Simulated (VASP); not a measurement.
All values below come from r2SCAN meta-GGA, VASP's PBE PAW potentials (set 64) (plane waves; VASP 6.6.1).

VASP input:

### POSCAR
```
Se
1
    1.5819880911    -2.7400766508     0.0000000000
    1.5819880911     2.7400766508     0.0000000000
   -0.0000000000    -0.0000000000     5.4209879512
Se
3
Direct
  0.9999999995   0.3325609039   0.6666670000
  0.6674390967   0.6674390967   0.0000000000
  0.3325609039   0.9999999995   0.3333330000
```

INCAR:
```
! general
SYSTEM   =  Se
PREC     =  Accurate
ENCUT    =  500
LREAL    =  F   ! projection in real space or not
LASPH    =  T

! electronic loop
EDIFF    =  1E-6   ! SCF stop (eV)
NELM     =  100   ! most electronic steps
ALGO     =  Normal
LMAXMIX  =  4   ! l cut-off of mixed one-centre charges
LMIXTAU  =  T

! smearing
ISMEAR   =  1
SIGMA    =  0.1   ! width (eV)

! functional
METAGGA  =  R2SCAN

! ions
IBRION   =  2
NSW      =  40
ISIF     =  3   ! ions, shape and volume
EDIFFG   =  -0.02   ! ionic stop
PSTRESS  =  450   ! kbar

! output
LWAVE    =  F
LCHARG   =  F
```

### KPOINTS
```
Automatic mesh
0
Gamma
11 11 6
0 0 0
```

POTCAR, in this order: Se (PBE.64 set). Program: vasp_std.

### Question
Predict the energy per atom (σ→0), volume per atom, band gap (on the k-mesh).

### Answer

The energy per atom (σ→0) is -1288.1 kJ/mol of atoms and the band gap (on the k-mesh) is none (metal, semimetal or under 0.01 eV). The volume per atom is 15.88 Å³/atom.

### OSZICAR
```
...
DAV:   2    -0.400497451187E+02    0.38585E-04   -0.13667E-04  2289   0.881E-02    0.263E-02
DAV:   3    -0.400497535299E+02   -0.84112E-05   -0.49995E-05  2309   0.563E-02    0.716E-03
DAV:   4    -0.400497450583E+02    0.84716E-05   -0.15987E-06  1473   0.131E-02    0.514E-03
DAV:   5    -0.400497585752E+02   -0.13517E-04   -0.11755E-06  1137   0.103E-02    0.177E-03
DAV:   6    -0.400497473179E+02    0.11257E-04   -0.45769E-07  1112   0.675E-03    0.268E-04
DAV:   7    -0.400497492063E+02   -0.18884E-05   -0.42146E-08  1122   0.229E-03    0.297E-04
DAV:   8    -0.400497491744E+02    0.31969E-07   -0.39793E-09  1112   0.567E-04
   9 F= -.26666018E+02 E0= -.26666190E+02  d E =-.157571E-03
```

The cell is derived from selenium's trigonal chain structure (P3₁21). This run relaxes it under an external pressure of 45 GPa, where the chains are lost: each atom has six nearly equal neighbours, in a nearly rhombohedral arrangement. Other phases weren't compared, so this needn't be the stable one at that pressure. The energy in the answer leaves out the pressure–volume term, which F and E0 in the last line of OSZICAR include. Symmetry was kept, so distortions that lower it aren't found.
